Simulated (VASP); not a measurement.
OSZICAR of a VASP run on Li:

**OSZICAR**
```
       N       E                     dE             d eps       ncg     rms           ort
SDA:   1    -0.285562696298E+00   -0.28556E+00    0.00000E+00     6   0.742E-02   0.000E+00
CGA:   2    -0.286851925555E+00   -0.12892E-02   -0.12882E-02     6   0.696E-02  -0.588E-04
CGA:   3    -0.288080246122E+00   -0.12283E-02   -0.12267E-02     6   0.271E-02  -0.682E-04
CGA:   4    -0.288498670545E+00   -0.41842E-03   -0.41724E-03     6   0.974E-03  -0.343E-04
CGA:   5    -0.288681782959E+00   -0.18311E-03   -0.18310E-03     6   0.475E-03  -0.102E-04
CGA:   6    -0.288777600490E+00   -0.95818E-04   -0.95872E-04     6   0.221E-03  -0.469E-05
CGA:   7    -0.288824774326E+00   -0.47174E-04   -0.47246E-04     6   0.988E-04  -0.320E-05
CGA:   8    -0.288846864239E+00   -0.22090E-04   -0.22106E-04     6   0.395E-04  -0.549E-06
CGA:   9    -0.288857263835E+00   -0.10400E-04   -0.10463E-04     6   0.197E-04  -0.930E-06
CGA:  10    -0.288862129618E+00   -0.48658E-05   -0.48509E-05     6   0.750E-05   0.340E-06
CGA:  11    -0.288863945963E+00   -0.18163E-05   -0.17915E-05     6   0.228E-05   0.991E-06
SDA:  12    -0.288864517783E+00   -0.57182E-06   -0.56723E-06     6   0.817E-06   0.635E-06
   1 F= -.28886452E+00 E0= -.28886452E+00  d E =-.574572E-52  mag=     1.0000
```

Question: Which electronic solver shows in the log?

Answer: It is steepest descent (the opening step of the all-band solvers) and then all-band conjugate gradients (ALGO = All or Conjugate). The INCAR had ALGO = All.

Question: How was spin treated?

Answer: Collinear spin (ISPIN = 2): the summary line carries one mag value, 1.00 μB in the cell.

Question: Can the final energy be trusted as converged?

Answer: The run converged. It stopped with EDIFF = 1E-6, NELM = 200 (PBEsol GGA, plane waves, VASP's PBE PAW potentials (set 64)). The atom is in its ground configuration, 1s² 2s¹.

The cell is a free atom in a box. The total moment is imposed (NUPDOWN = 1), and one unpaired electron is right for lithium's doublet ground state.
